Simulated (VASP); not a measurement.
VASP runs on TaN (space group Fm-3m) share one base input (PBE GGA, plane waves, VASP's PBE PAW potentials (set 64)) and change the settings named in each case.

### POSCAR
```
TaN
1
    0.0000000000     2.2113250000     2.2113250000
    2.2113250000     0.0000000000     2.2113250000
    2.2113250000     2.2113250000     0.0000000000
Ta N
1 1
Direct
  0.5000000000   0.5000000000   0.5000000000
  0.0000000000   0.0000000000   0.0000000000
```

**KPOINTS**
```
Automatic mesh
0
Gamma
9 9 9
0 0 0
```

INCAR:
```
! general
SYSTEM  = TaN
PREC    = Accurate
ENCUT   = 400
LREAL   = F
LASPH   = T

! electronic loop
EDIFF   = 1E-6
NELM    = 100
ALGO    = Normal
LMAXMIX = 6

! smearing
ISMEAR  = 0
SIGMA   = 0.2

! functional
GGA     = PE

! ions
ISIF    = 2

! output
LWAVE   = F
LCHARG  = F
```

POTCAR, in this order: Ta_pv N (PBE.64 set). Program: vasp_std.

**Question.** The input is changed, and against the base run the pressure rises by 0.68 GPa. Name the change that produced these shifts.
(A) GGA_COMPAT = .FALSE., LNONCOLLINEAR = .TRUE., LSORBIT = .TRUE., MAGMOM = 0.0 0.0 0.0 0.0 0.0 0.0, program vasp_ncl
(B) GGA removed, POTCAR Ta_pv N (LDA.64 set)
(C) LDAU = .TRUE., LDAUJ = 0 0, LDAUL = 2 -1, LDAUTYPE = 2, LDAUU = 2.0 0

**Answer.** A, GGA_COMPAT = .FALSE., LNONCOLLINEAR = .TRUE., LSORBIT = .TRUE., MAGMOM = 0.0 0.0 0.0 0.0 0.0 0.0, program vasp_ncl

At this cut-off the stress carries a Pulay error, which pulls relaxed volumes low.

The structure comes from a computed database's TaN entry; how it stands against other phases isn't given here. The cell was not relaxed at this level, and it may have been scaled.
